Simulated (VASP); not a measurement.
# BPt2 (Fd-3m) in VASP: relaxation of cell and atoms with r2SCAN

Aim: the relaxation of cell and atoms of BPt2 with r2SCAN.

Everything below comes from runs of VASP 6.6.1. Logs are shortened: lines on timing, memory, paths and dates and some standing lists are left out, and cuts for length are marked.

**1. The cell of the first run**

The structure is cubic, space group Fd-3m (No. 227). Conventional cell: a = 7.317 Å, b = 7.317 Å, c = 7.317 Å, α = 90.00°, β = 90.00°, γ = 90.00°. B (site symmetry -43m) has 12 Pt at 3.03 Å and 4 B at 3.17 Å within 4.0 Å. Pt (site symmetry -3m) has 6 Pt at 2.59 Å and 6 B at 3.03 Å within 3.4 Å.

**2. Relaxation of cell and atoms, r2SCAN**

The input, POSCAR:

```
BPt2
1.0
    0.0000000000      3.6586188557      3.6586188557
    3.6586188557      0.0000000000      3.6586188557
    3.6586188557      3.6586188557      0.0000000000
B Pt
2 4
Direct
    0.5000000000      0.5000000000      0.5000000000
    0.7500000000      0.7500000000      0.7500000000
    0.1250000000      0.1250000000      0.1250000000
    0.6250000000      0.1250000000      0.1250000000
    0.1250000000      0.1250000000      0.6250000000
    0.1250000000      0.6250000000      0.1250000000
```

The input, INCAR.step1:

```
  ALGO = Normal
  EDIFF = 1E-4
  ENCUT = 600
  GGA = PE
  ISMEAR = 0
  LASPH = T
  LCHARG = F
  LREAL = F
  LWAVE = T
  NELM = 60
  PREC = Accurate
  SIGMA = 0.1
```

The input, INCAR.step2:

```
  ALGO = Normal
  EDIFF = 1E-7
  EDIFFG = -0.01
  ENCUT = 600
  IBRION = 2
  ISIF = 3
  ISMEAR = 0
  ISTART = 1
  LASPH = T
  LCHARG = F
  LMIXTAU = T
  LREAL = F
  LWAVE = F
  METAGGA = R2SCAN
  NELM = 60
  NSW = 100
  PREC = Accurate
  SIGMA = 0.1
```

The input, KPOINTS:

```
k-points
0
Gamma
  10 10 10
```

Potentials or basis: VASP PAW PBE potentials, release 64 (B, Pt).

Launch:

```
$ cat potpaw_PBE.64/B/POTCAR potpaw_PBE.64/Pt/POTCAR > POTCAR
$ cp INCAR.step1 INCAR
$ mpirun -np 1 vasp_std > vasp.out
$ cp INCAR.step2 INCAR
$ mpirun -np 1 vasp_std > vasp.out
```

OUTCAR:

```text
EDIFF = 1E-7
   EDIFFG = -0.01
   ENCUT = 600
   IBRION = 2
   ISIF = 3
   ISMEAR = 0
   ISTART = 1
   LASPH = T
   LREAL = F
   METAGGA = R2SCAN
   NELM = 60
   NSW = 100
   PREC = Accurate

 ion  position               nearest neighbor table
   1  0.500  0.500  0.500-
   2  0.750  0.750  0.750-
   3  0.125  0.125  0.125-   4 2.59   5 2.59   6 2.59   5 2.59   6 2.59   4 2.59
   4  0.625  0.125  0.125-   3 2.59   5 2.59   6 2.59   3 2.59   5 2.59   6 2.59
   5  0.125  0.125  0.625-   3 2.59   3 2.59   4 2.59   6 2.59   6 2.59   4 2.59
   6  0.125  0.625  0.125-   3 2.59   5 2.59   3 2.59   4 2.59   5 2.59   4 2.59

  LATTYP: Found a face centered cubic cell.
 ALAT       =     7.3172377114

  Lattice vectors:

 A1 = (   0.0000000000,   3.6586188557,   3.6586188557)
 A2 = (   3.6586188557,   0.0000000000,   3.6586188557)
 A3 = (   3.6586188557,   3.6586188557,   0.0000000000)

Analysis of symmetry for initial positions (statically):
=====================================================================
 Subroutine PRICEL returns:
 Original cell was already a primitive cell.

 Routine SETGRP: Setting up the symmetry group for a
 face centered cubic supercell.

 Subroutine GETGRP returns: Found 48 space group operations
 (whereof 24 operations were pure point group operations)
 out of a pool of 48 trial point group operations.

The static configuration has the point symmetry T_d .
 The point group associated with its full space group is O_h .

Analysis of symmetry for dynamics (positions and initial velocities):
=====================================================================
 Subroutine PRICEL returns:
 Original cell was already a primitive cell.

 Routine SETGRP: Setting up the symmetry group for a
 face centered cubic supercell.

 Subroutine GETGRP returns: Found 48 space group operations
 (whereof 24 operations were pure point group operations)
 out of a pool of 48 trial point group operations.

The dynamic configuration has the point symmetry T_d .
 The point group associated with its full space group is O_h .

 Subroutine INISYM returns: Found 48 space group operations
 (whereof 24 operations are pure point group operations),
 and found     1 'primitive' translations

----------------------------------------------------------------------------------------

                                     Primitive cell

  volume of cell :      97.9448

  direct lattice vectors                    reciprocal lattice vectors
     0.000000000  3.658618856  3.658618856    -0.136663593  0.136663593  0.136663593
     3.658618856  0.000000000  3.658618856     0.136663593 -0.136663593  0.136663593
     3.658618856  3.658618856  0.000000000     0.136663593  0.136663593 -0.136663593

  length of vectors
     5.174068405  5.174068405  5.174068405     0.236708287  0.236708287  0.236708287

  position of ions in fractional coordinates (direct lattice)
     0.500000000  0.500000000  0.500000000
     0.750000000  0.750000000  0.750000000
     0.125000000  0.125000000  0.125000000
     0.625000000  0.125000000  0.125000000
     0.125000000  0.125000000  0.625000000
     0.125000000  0.625000000  0.125000000

  ion indices of the primitive-cell ions
   primitive index   ion index
                 1           1
                 2           2
                 3           3
                 4           4
                 5           5
                 6           6

----------------------------------------------------------------------------------------

 KPOINTS: k-points

Automatic generation of k-mesh.
 Grid dimensions read from file:
 generate k-points for:   10   10   10

 Generating k-lattice:

  Cartesian coordinates                     Fractional coordinates (reciprocal lattice)
    -0.013666359  0.013666359  0.013666359     0.100000000  0.000000000  0.000000000
     0.013666359 -0.013666359  0.013666359     0.000000000  0.100000000  0.000000000
     0.013666359  0.013666359 -0.013666359     0.000000000  0.000000000  0.100000000

  Length of vectors
     0.023670829  0.023670829  0.023670829

  Shift w.r.t. Gamma in fractional coordinates (k-lattice)
     0.000000000  0.000000000  0.000000000

 Subroutine IBZKPT returns following result:
 ===========================================

 Found     47 irreducible k-points:

 Following reciprocal coordinates:
            Coordinates               Weight
  0.000000  0.000000  0.000000      1.000000
  0.100000  0.000000  0.000000      8.000000
  0.200000  0.000000  0.000000      8.000000
  0.300000  0.000000  0.000000      8.000000
  0.400000  0.000000  0.000000      8.000000
  0.500000  0.000000  0.000000      4.000000
[... 16 lines left out ...]
  0.300000  0.300000  0.000000      6.000000
  0.400000  0.300000  0.000000     24.000000
 [... further k-points ...]
   k-points           NKPTS =     47   k-points in BZ     NKDIM =     47   number of bands    NBANDS=     27
   number of dos      NEDOS =    301   number of ions     NIONS =      6
   total plane-waves  NPLWV =  74088
   dimension x,y,z NGX =    42 NGY =   42 NGZ =   42
   dimension x,y,z NGXF=    84 NGYF=   84 NGZF=   84
   ions per type =               2   4
   NGX,Y,Z   is equivalent  to a cutoff of  13.49, 13.49, 13.49 a.u.
   NGXF,Y,Z  is equivalent  to a cutoff of  26.99, 26.99, 26.99 a.u.
 SYSTEM =  unknown system
   PREC   = accura    normal or accurate (medium, high low for compatibility)
   ISTART =      1    job   : 0-new  1-cont  2-samecut
   ICHARG =      0    charge: 1-file 2-atom 10-const
   ISPIN  =      1    spin polarized calculation?
   LNONCOLLINEAR =      F non collinear calculations
   LSORBIT =      F    spin-orbit coupling
   LASPH  =      T    aspherical Exc in radial PAW
   ENCUT  =  600.0 eV  44.10 Ry    6.64 a.u.  10.33 10.33 10.33*2*pi/ulx,y,z
   NELM   =     60;   NELMIN=  2; NELMDL=  0     # of ELM steps
   EDIFF  = 0.1E-06   stopping-criterion for ELM
   LREAL  =      F    real-space projection
   EDIFFG = -.1E-01   stopping-criterion for IOM
   NSW    =    100    number of steps for IOM
   IBRION =      2    ionic relax: 0-MD 1-quasi-New 2-CG
   NFREE  =      1    steps in history (QN), initial steepest desc. (CG)
   ISIF   =      3    stress and relaxation
   ISYM   =      2    0-nonsym 1-usesym 2-fastsym
   POTIM  = 0.5000    time-step for ionic-motion
   TEBEG  =    0.0;   TEEND  =   0.0 temperature during run
   PSTRESS=    0.0 pullay stress
   NELECT =      46.0000    total number of electrons
   NUPDOWN=      -1.0000    fix difference up-down
   EMIN   =  10.00;   EMAX   =-10.00  energy-range for DOS
   EFERMI =   0.00;   METHOD = LEGACY
   ISMEAR =     0;   SIGMA  =   0.10  broadening in eV -4-tet -1-fermi 0-gaus
   EFERMI_NEDOS =   21; number of points for ismear=-14 and -15
   IALGO  =     38    algorithm
   IMIX   =      4    mixing-type and parameters
     AMIX     =   0.40;   BMIX     =  1.00
     AMIX_MAG =   1.60;   BMIX_MAG =  1.00
  volume/ion in A,a.u.               =      16.32       110.16
  Fermi-wavevector in a.u.,A,eV,Ry     =   1.272527  2.404727 22.032247  1.619324
  Thomas-Fermi vector in A             =   2.405400
   LORBIT       =      0    0 simple, 1 ext, 2 COOP (PROOUT), +10 PAW based schemes
   METAGGA = R2SCAN    functional components
   LHFCALC =     F    Hartree Fock is set to
   AEXX    =    0.0000 exact exchange contribution
   IVDW    =     0    specifies the selected vdW correction
   LEPSILON=     F    determine dielectric tensor
   LRPA    =     F    only Hartree local field effects (RPA)
 conjugate gradient relaxation of ions
 non-spin polarized calculation
 Gauss-broadening in eV      SIGMA  =   0.10
  energy-cutoff  :      600.00
  volume of cell :       97.94
 maximum number of plane-waves:      3294
 NGX is ok and might be reduce to    42
   NGX = 21   NGY = 21   NGZ = 21

--------------------------------------- Ionic step        1  -------------------------------------------

 number of electron      46.0000000 magnetization

 Free energy of the ion-electron system (eV)
  ---------------------------------------------------
  ext. energy  EPLUGINS =         0.00000000
  ---------------------------------------------------
  free energy    TOTEN  =      -211.92476671 eV

  energy without entropy =     -211.90926128  energy(sigma->0) =     -211.91701400

------------------------ aborting loop because EDIFF is reached ----------------------------------------

  FORCE on cell =-STRESS in cart. coord.  units (eV):
  Direction    XX          YY          ZZ          XY          YZ          ZX
  --------------------------------------------------------------------------------------
  -------------------------------------------------------------------------------------
  Total        0.1188610      0.1188610      0.1188610      0.0000000      0.0000000     -0.0000000
  in kB        1.9443229      1.9443229      1.9443229      0.0000000      0.0000000     -0.0000000
  external PRESSURE =       1.9443229 kB  Pullay stress =       0.0000000 kB

 VOLUME and BASIS-vectors are now :
 -----------------------------------------------------------------------------
  energy-cutoff  :      600.00
  volume of cell :       97.94
      direct lattice vectors                 reciprocal lattice vectors
     0.000000000  3.658618856  3.658618856    -0.136663593  0.136663593  0.136663593
     3.658618856  0.000000000  3.658618856     0.136663593 -0.136663593  0.136663593
     3.658618856  3.658618856  0.000000000     0.136663593  0.136663593 -0.136663593
[... 41 lines left out ...]
 POSITION                                       TOTAL-FORCE (eV/Angst)
 -----------------------------------------------------------------------------------
      3.66212      3.66212      3.66212        -0.000000     -0.000000     -0.000000
      5.49317      5.49317      5.49317         0.000000      0.000000      0.000000
      0.91553      0.91553      0.91553         0.000000     -0.000000     -0.000000
      0.91553      2.74659      2.74659         0.000000     -0.000000     -0.000000
      2.74659      2.74659      0.91553         0.000000     -0.000000     -0.000000
      2.74659      0.91553      2.74659         0.000000     -0.000000     -0.000000
 -----------------------------------------------------------------------------------
    total drift:                                0.000000      0.000000      0.000000

  FREE ENERGIE OF THE ION-ELECTRON SYSTEM (eV)
  ---------------------------------------------------
  free  energy   TOTEN  =      -211.9246745037 eV

  energy  without entropy=     -211.9091290151  energy(sigma->0) =     -211.91690176

--------------------------------------- Ionic step        3  -------------------------------------------

 number of electron      46.0000000 magnetization

 Free energy of the ion-electron system (eV)
  ---------------------------------------------------
  ext. energy  EPLUGINS =         0.00000000
  ---------------------------------------------------
  free energy    TOTEN  =      -211.92482978 eV

  energy without entropy =     -211.90930778  energy(sigma->0) =     -211.91706878

 E-fermi :   6.7863     XC(G=0): -12.4745

 val. band max:        6.7745480342   @ k =  -0.2000   0.2000   0.0000
 cond. band min:       6.7906919379   @ k =   0.0000   0.0000   0.0000
 fundamental gap:      0.0161439036
 Fermi energy:         6.7863490838

 k-point     1 :       0.0000    0.0000    0.0000
  band No.  band energies     occupation
      1      -3.4491      2.00000
      2      -1.5913      2.00000
      3       0.3473      2.00000
      4       0.3473      2.00000
      5       0.3473      2.00000
      6       1.6814      2.00000
[... 19 lines left out ...]
     26       8.4228      0.00000
     27       8.8102      0.00000
[... 667 lines left out ...]
      5       1.4266      2.00000
      6       1.4657      2.00000
[... 19 lines left out ...]
     26       8.1839      0.00000
     27       8.7488      0.00000

 [... further k-points ...]

------------------------ aborting loop because EDIFF is reached ----------------------------------------

  FORCE on cell =-STRESS in cart. coord.  units (eV):
  Direction    XX          YY          ZZ          XY          YZ          ZX
  --------------------------------------------------------------------------------------
  -------------------------------------------------------------------------------------
  Total        0.0089654      0.0089654      0.0089654      0.0000000     -0.0000000     -0.0000000
  in kB        0.1464955      0.1464955      0.1464955      0.0000000     -0.0000000     -0.0000000
  external PRESSURE =       0.1464955 kB  Pullay stress =       0.0000000 kB

 VOLUME and BASIS-vectors are now :
 -----------------------------------------------------------------------------
  energy-cutoff  :      600.00
  volume of cell :       98.05
      direct lattice vectors                 reciprocal lattice vectors
     0.000000000  3.659950555  3.659950555    -0.136613867  0.136613867  0.136613867
     3.659950555  0.000000000  3.659950555     0.136613867 -0.136613867  0.136613867
     3.659950555  3.659950555 -0.000000000     0.136613867  0.136613867 -0.136613867

 POSITION                                       TOTAL-FORCE (eV/Angst)
 -----------------------------------------------------------------------------------
      3.65995      3.65995      3.65995         0.000000      0.000000      0.000000
      5.48993      5.48993      5.48993        -0.000000     -0.000000     -0.000000
      0.91499      0.91499      0.91499         0.000000     -0.000000      0.000000
      0.91499      2.74496      2.74496         0.000000     -0.000000      0.000000
      2.74496      2.74496      0.91499         0.000000     -0.000000      0.000000
      2.74496      0.91499      2.74496         0.000000     -0.000000      0.000000
 -----------------------------------------------------------------------------------
    total drift:                                0.000000      0.000000      0.000000

  FREE ENERGIE OF THE ION-ELECTRON SYSTEM (eV)
  ---------------------------------------------------
  free  energy   TOTEN  =      -211.9248297775 eV

  energy  without entropy=     -211.9093077758  energy(sigma->0) =     -211.91706878

 reached required accuracy - stopping structural energy minimisation
```

Wall time 36 min (1 thread of Oxide Virtual Turin-like, shared host); peak memory 0.33 GiB.

What came out:

| Property | Result |
| --- | --- |
| Free energy | -211.9248 eV |
| Relaxed volume | 16.34 Å³/atom |
| Relaxed cell | a = 5.176 Å, b = 5.176 Å, c = 5.176 Å, α = 60.00°, β = 60.00°, γ = 60.00° |
| Space group after relaxing (to 0.1 Å) | Fd-3m (No. 227) |
| Energy gained by relaxing | 0.0 meV/atom |
| Ionic steps | 3 |
| Pressure after relaxing | 0.0 GPa |
| Band gap on the k mesh | zero (bands 23 and 24 overlap by 2.19 eV) |

Final structure:
```xyz
6
Lattice="0.0000 3.6600 3.6600 3.6600 0.0000 3.6600 3.6600 3.6600 0.0000" Properties=species:S:1:pos:R:3 pbc="T T T"
B     3.6600    3.6600    3.6600
B     5.4899    5.4899    5.4899
Pt    0.9150    0.9150    0.9150
Pt    0.9150    2.7450    2.7450
Pt    2.7450    2.7450    0.9150
Pt    2.7450    0.9150    2.7450
```

Levels at points of the mesh, in eV from the Fermi level:
```csv
k point,band 19,band 20,band 21,band 22,band 23,band 24,band 25,band 26,band 27
"(0.00, 0.00, 0.00)",-0.88,-0.14,-0.14,-0.14,0.00,1.64,1.64,1.64,2.02
"(0.50, 0.00, 0.00)",-1.25,-1.17,-0.94,-0.94,0.07,0.57,0.57,1.64,2.07
"(0.50, 0.50, 0.00)",-1.23,-1.23,-1.20,-1.20,-0.94,-0.94,1.37,1.37,3.23
```

Caveat: the PAW data sets were made with another functional, which shifts forces and pressure a little; spin-orbit coupling is left out, which moves the levels of the heavy elements.
